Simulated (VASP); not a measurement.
# LaLuN2 (Cmm2) in VASP: single point with PBEsol

Aim: the single point of LaLuN2 with PBEsol.

Everything below comes from runs of VASP 6.6.1. Logs are shortened: lines on timing, memory, paths and dates and some standing lists are left out, and cuts for length are marked.

## Step 1: The cell of the first run

It takes space group Cmm2 (No. 35, orthorhombic). Conventional cell: a = 8.542 Å, b = 8.542 Å, c = 3.544 Å, α = 90.00°, β = 90.00°, γ = 90.00°. Within 3.0 Å of Lu (site symmetry m) lie 4 N at 2.23 to 2.24 Å. La (site symmetry m) has 5 N at 2.40 to 3.09 Å within 3.2 Å. Within 3.0 Å of N (site symmetry 2) lie 2 Lu at 2.23 Å and 2 La at 2.41 Å. N (site symmetry mm2) has 2 Lu at 2.24 Å and 2 La at 2.44 Å within 3.0 Å. Within 3.0 Å of N (site symmetry mm2) lie 2 Lu at 2.24 Å and 2 La at 2.40 Å.

## Step 2: Single point, PBEsol (mode frozen in, largest shift 0.14 Å)

Contents of INCAR:

```
PREC = Accurate ; ENCUT = 520
EDIFF = 1E-7 ; ISMEAR = 0
SIGMA = 0.02 ; LREAL = False
LASPH = True ; NELM = 100
ALGO = Normal ; ISIF = 2
LWAVE = False ; LCHARG = True
GGA = PS ; LELF = True
LVHAR = True ; NBANDS = 56
```

Contents of KPOINTS:

```
Automatic mesh
0
Gamma
  8 6 6
```

Contents of POSCAR:

```
LaLuN2
1.0
    0.0000000000      0.0000000000     -3.5439062354
   -4.2711669092     -4.2711669092      0.0000000000
   -4.2711669092      4.2711669092      0.0000000000
Lu La N
2 2 4
Direct
    0.7815980506      0.2549919974      0.2549919974
    0.7815980506      0.7450080026      0.7450080026
    0.2846734090      0.7561802849      0.2438197151
    0.2846734090      0.2438197151      0.7561802849
    0.9668642702      0.0000000000      0.5000000000
    0.9668642702      0.5000000000      0.0000000000
    0.9273598390      0.0000000000      0.0000000000
    1.0063687014      0.5000000000      0.5000000000
```

Potentials or basis: VASP PAW PBE potentials, release 64 (Lu, La, N).

On the command line:

```bash
> cat potpaw_PBE.64/Lu/POTCAR potpaw_PBE.64/La/POTCAR potpaw_PBE.64/N/POTCAR > POTCAR
> mpirun -np 1 vasp_std > vasp.out
```

OUTCAR:

```text
PREC = Accurate
   ENCUT = 520
   EDIFF = 1E-7
   ISMEAR = 0
   LREAL = False
   LASPH = True
   NELM = 100
   ISIF = 2
   GGA = PS

 ion  position               nearest neighbor table
   1  0.782  0.255  0.255-   5 2.23   6 2.23   7 2.24   8 2.24   3 3.49   4 3.49   3 3.50   4 3.50
                             3 3.50   4 3.50   3 3.51   4 3.51
   2  0.782  0.745  0.745-   5 2.23   6 2.23   7 2.24   8 2.24   3 3.49   4 3.49   3 3.50   4 3.50
                             3 3.50   4 3.50   3 3.51   4 3.51
   3  0.285  0.756  0.244-   8 2.40   6 2.41   5 2.41   7 2.44   1 3.49   2 3.49   1 3.50   2 3.50
                             2 3.50   1 3.50   2 3.51   1 3.51
   4  0.285  0.244  0.756-   8 2.40   6 2.41   5 2.41   7 2.44   1 3.49   2 3.49   1 3.50   2 3.50
                             2 3.50   1 3.50   2 3.51   1 3.51
   5  0.967  0.000  0.500-   1 2.23   2 2.23   3 2.41   4 2.41
   6  0.967  0.500  0.000-   1 2.23   2 2.23   3 2.41   4 2.41
   7  0.927  0.000  0.000-   1 2.24   2 2.24   3 2.44   4 2.44
   8  0.006  0.500  0.500-   1 2.24   2 2.24   3 2.40   4 2.40

  LATTYP: Found a simple tetragonal cell.
 ALAT       =     6.0403421701
 C/A-ratio  =     0.5867062056

  Lattice vectors:

 A1 = (  -4.2711669092,  -4.2711669092,   0.0000000000)
 A2 = (  -4.2711669092,   4.2711669092,   0.0000000000)
 A3 = (   0.0000000000,   0.0000000000,  -3.5439062354)

Analysis of symmetry for initial positions (statically):
=====================================================================
 Subroutine PRICEL returns:
 Original cell was already a primitive cell.

 Routine SETGRP: Setting up the symmetry group for a
 simple tetragonal supercell.

 Subroutine GETGRP returns: Found  4 space group operations
 (whereof  4 operations were pure point group operations)
 out of a pool of 16 trial point group operations.

The static configuration has the point symmetry C_2v.

Analysis of symmetry for dynamics (positions and initial velocities):
=====================================================================
 Subroutine PRICEL returns:
 Original cell was already a primitive cell.

 Routine SETGRP: Setting up the symmetry group for a
 simple tetragonal supercell.

 Subroutine GETGRP returns: Found  4 space group operations
 (whereof  4 operations were pure point group operations)
 out of a pool of 16 trial point group operations.

The dynamic configuration has the point symmetry C_2v.

 Subroutine INISYM returns: Found  4 space group operations
 (whereof  4 operations are pure point group operations),
 and found     1 'primitive' translations

----------------------------------------------------------------------------------------

                                     Primitive cell

  volume of cell :     129.3020

  direct lattice vectors                    reciprocal lattice vectors
     0.000000000  0.000000000 -3.543906235     0.000000000  0.000000000 -0.282174508
    -4.271166909 -4.271166909  0.000000000    -0.117064027 -0.117064027  0.000000000
    -4.271166909  4.271166909  0.000000000    -0.117064027  0.117064027  0.000000000

  length of vectors
     3.543906235  6.040342170  6.040342170     0.282174508  0.165553535  0.165553535

  position of ions in fractional coordinates (direct lattice)
     0.781598051  0.254991997  0.254991997
     0.781598051  0.745008003  0.745008003
     0.284673409  0.756180285  0.243819715
     0.284673409  0.243819715  0.756180285
     0.966864270  0.000000000  0.500000000
     0.966864270  0.500000000  0.000000000
     0.927359839  0.000000000  0.000000000
     0.006368701  0.500000000  0.500000000

  ion indices of the primitive-cell ions
   primitive index   ion index
                 1           1
                 2           2
                 3           3
                 4           4
                 5           5
                 6           6
                 7           7
                 8           8

----------------------------------------------------------------------------------------

 KPOINTS: Automatic mesh

Automatic generation of k-mesh.
 Grid dimensions read from file:
 generate k-points for:    8    6    6

 Generating k-lattice:

  Cartesian coordinates                     Fractional coordinates (reciprocal lattice)
     0.000000000  0.000000000 -0.035271814     0.125000000  0.000000000  0.000000000
    -0.019510671 -0.019510671  0.000000000     0.000000000  0.166666667  0.000000000
    -0.019510671  0.019510671  0.000000000     0.000000000  0.000000000  0.166666667

  Length of vectors
     0.035271814  0.027592256  0.027592256

  Shift w.r.t. Gamma in fractional coordinates (k-lattice)
     0.000000000  0.000000000  0.000000000

 Subroutine IBZKPT returns following result:
 ===========================================

 Found     65 irreducible k-points:

 Following reciprocal coordinates:
            Coordinates               Weight
  0.000000  0.000000  0.000000      1.000000
  0.125000  0.000000  0.000000      2.000000
  0.250000  0.000000  0.000000      2.000000
  0.375000  0.000000  0.000000      2.000000
  0.500000  0.000000  0.000000      1.000000
  0.000000  0.166667  0.000000      4.000000
[... 16 lines left out ...]
  0.125000  0.166667  0.166667      4.000000
  0.125000 -0.166667  0.166667      4.000000
 [... further k-points ...]
   k-points           NKPTS =     65   k-points in BZ     NKDIM =     65   number of bands    NBANDS=     56
   number of dos      NEDOS =    301   number of ions     NIONS =      8
   total plane-waves  NPLWV =  64512
   dimension x,y,z NGX =    28 NGY =   48 NGZ =   48
   dimension x,y,z NGXF=    56 NGYF=   96 NGZF=   96
   ions per type =               2   2   4
   NGX,Y,Z   is equivalent  to a cutoff of  13.13, 13.21, 13.21 a.u.
   NGXF,Y,Z  is equivalent  to a cutoff of  26.27, 26.42, 26.42 a.u.
 SYSTEM =  unknown system
   PREC   = accura    normal or accurate (medium, high low for compatibility)
   ISTART =      0    job   : 0-new  1-cont  2-samecut
   ICHARG =      2    charge: 1-file 2-atom 10-const
   ISPIN  =      1    spin polarized calculation?
   LNONCOLLINEAR =      F non collinear calculations
   LSORBIT =      F    spin-orbit coupling
   LASPH  =      T    aspherical Exc in radial PAW
   ENCUT  =  520.0 eV  38.22 Ry    6.18 a.u.   6.59 11.23 11.23*2*pi/ulx,y,z
   NELM   =    100;   NELMIN=  2; NELMDL= -5     # of ELM steps
   EDIFF  = 0.1E-06   stopping-criterion for ELM
   LREAL  =      F    real-space projection
   EDIFFG = 0.1E-05   stopping-criterion for IOM
   NSW    =      0    number of steps for IOM
   IBRION =     -1    ionic relax: 0-MD 1-quasi-New 2-CG
   NFREE  =      0    steps in history (QN), initial steepest desc. (CG)
   ISIF   =      2    stress and relaxation
   ISYM   =      2    0-nonsym 1-usesym 2-fastsym
   POTIM  = 0.5000    time-step for ionic-motion
   TEBEG  =    0.0;   TEEND  =   0.0 temperature during run
   PSTRESS=    0.0 pullay stress
   NELECT =      92.0000    total number of electrons
   NUPDOWN=      -1.0000    fix difference up-down
   EMIN   =  10.00;   EMAX   =-10.00  energy-range for DOS
   EFERMI =   0.00;   METHOD = LEGACY
   ISMEAR =     0;   SIGMA  =   0.02  broadening in eV -4-tet -1-fermi 0-gaus
   EFERMI_NEDOS =   21; number of points for ismear=-14 and -15
   IALGO  =     38    algorithm
   IMIX   =      4    mixing-type and parameters
     AMIX     =   0.40;   BMIX     =  1.00
     AMIX_MAG =   1.60;   BMIX_MAG =  1.00
  volume/ion in A,a.u.               =      16.16       109.07
  Fermi-wavevector in a.u.,A,eV,Ry     =   1.461512  2.761857 29.062274  2.136017
  Thomas-Fermi vector in A             =   2.577835
   LORBIT       =      0    0 simple, 1 ext, 2 COOP (PROOUT), +10 PAW based schemes
   GGA     = PS    functional components
   LHFCALC =     F    Hartree Fock is set to
   AEXX    =    0.0000 exact exchange contribution
   IVDW    =     0    specifies the selected vdW correction
   LEPSILON=     F    determine dielectric tensor
   LRPA    =     F    only Hartree local field effects (RPA)
 non-spin polarized calculation
 Gauss-broadening in eV      SIGMA  =   0.02
  energy-cutoff  :      520.00
  volume of cell :      129.30
 maximum number of plane-waves:      3520
 NGX is ok and might be reduce to    28
   NGX = 13   NGY = 23   NGZ = 23

 number of electron      92.0000010 magnetization

 Free energy of the ion-electron system (eV)
  ---------------------------------------------------
  ext. energy  EPLUGINS =         0.00000000
  ---------------------------------------------------
  free energy    TOTEN  =       -65.31984697 eV

  energy without entropy =      -65.31984697  energy(sigma->0) =      -65.31984697

 E-fermi :   6.1177     XC(G=0): -11.5108

 val. band max:        6.0267170097   @ k =   0.0000   0.3333   0.0000
 cond. band min:       6.5937846816   @ k =   0.0000   0.0000   0.0000
 fundamental gap:      0.5670676719
 Fermi energy:         6.1177235512

 k-point     1 :       0.0000    0.0000    0.0000
  band No.  band energies     occupation
      1     -48.8501      2.00000
      2     -48.8486      2.00000
      3     -24.8857      2.00000
      4     -24.8285      2.00000
      5     -19.7674      2.00000
      6     -19.7558      2.00000
[... 48 lines left out ...]
     55       9.7555      0.00000
     56       9.7699      0.00000

 k-point     2 :       0.1250    0.0000    0.0000
  band No.  band energies     occupation
      1     -48.8490      2.00000
      2     -48.8475      2.00000
      3     -24.8663      2.00000
      4     -24.8091      2.00000
      5     -19.7988      2.00000
      6     -19.7886      2.00000
[... 48 lines left out ...]
     55       9.8829      0.00000
     56       9.9001      0.00000

 k-point     3 :       0.2500    0.0000    0.0000
  band No.  band energies     occupation
      1     -48.8464      2.00000
      2     -48.8449      2.00000
      3     -24.8187      2.00000
      4     -24.7616      2.00000
      5     -19.8737      2.00000
      6     -19.8670      2.00000
[... 1172 lines left out ...]
 k-point    23 :       0.1250    0.1667    0.1667
  band No.  band energies     occupation
      1     -48.8488      2.00000
      2     -48.8477      2.00000
      3     -24.8610      2.00000
      4     -24.8180      2.00000
      5     -19.7981      2.00000
      6     -19.7905      2.00000
[... 48 lines left out ...]
     55       9.7826      0.00000
     56       9.9558      0.00000

 k-point    24 :       0.1250   -0.1667    0.1667
  band No.  band energies     occupation
      1     -48.8488      2.00000
      2     -48.8477      2.00000
      3     -24.8609      2.00000
      4     -24.8180      2.00000
      5     -19.7981      2.00000
      6     -19.7905      2.00000
[... 48 lines left out ...]
     55       9.7705      0.00000
     56       9.9233      0.00000

 [... further k-points ...]
[... 5 lines left out ...]
  --------------------------------------------------------------------------------------
  -------------------------------------------------------------------------------------
  Total        0.0956367      0.3665977     -0.0605701      0.0000000      0.0000000      0.0000000
  in kB        1.1850317      4.5425013     -0.7505218      0.0000000      0.0000000      0.0000000
  external PRESSURE =       1.6590037 kB  Pullay stress =       0.0000000 kB

 VOLUME and BASIS-vectors are now :
 -----------------------------------------------------------------------------
  energy-cutoff  :      520.00
  volume of cell :      129.30
      direct lattice vectors                 reciprocal lattice vectors
     0.000000000  0.000000000 -3.543906235     0.000000000  0.000000000 -0.282174508
    -4.271166909 -4.271166909  0.000000000    -0.117064027 -0.117064027  0.000000000
    -4.271166909  4.271166909  0.000000000    -0.117064027  0.117064027  0.000000000

 POSITION                                       TOTAL-FORCE (eV/Angst)
 -----------------------------------------------------------------------------------
     -2.17823      0.00000     -2.76991        -0.189503      0.000000      0.044193
     -6.36411      0.00000     -2.76991         0.189503      0.000000      0.044193
     -4.27117     -2.18838     -1.00886         0.000000     -0.172186      0.015680
     -4.27117      2.18838     -1.00886         0.000000      0.172186      0.015680
     -2.13558      2.13558     -3.42648        -0.000000      0.000000     -0.023561
     -2.13558     -2.13558     -3.42648         0.000000     -0.000000     -0.023561
      0.00000      0.00000     -3.28648         0.000000     -0.000000      0.016741
     -4.27117      0.00000     -0.02257         0.000000     -0.000000     -0.089365
 -----------------------------------------------------------------------------------
    total drift:                                0.000010     -0.000010      0.000710

  FREE ENERGIE OF THE ION-ELECTRON SYSTEM (eV)
  ---------------------------------------------------
  free  energy   TOTEN  =       -65.3198469695 eV

  energy  without entropy=      -65.3198469695  energy(sigma->0) =      -65.31984697
```

It took 10 min on 1 thread of Intel Xeon 6975P-C (Granite Rapids), shared host; peak memory 0.55 GiB.

What came out:

| Quantity | Value |
| --- | --- |
| Free energy | -65.3198 eV |
| Pressure | 0.2 GPa |
| Largest force | 0.195 eV/Å |
| Band gap on the k mesh | 0.57 eV |

Forces in eV/Å, atoms in the order of the input:
```
Lu  -0.190  0.000  0.044
Lu   0.190  0.000  0.044
La   0.000 -0.172  0.016
La   0.000  0.172  0.016
N    0.000  0.000 -0.024
N    0.000  0.000 -0.024
N    0.000  0.000  0.017
N    0.000  0.000 -0.089
```

Caveat: the cell differs from its parent crystal (mode frozen in, largest shift 0.14 Å); the PAW data sets were made with another functional, which shifts forces and pressure a little; spin-orbit coupling is left out, which moves the levels of the heavy elements. A k mesh can miss the band edges.
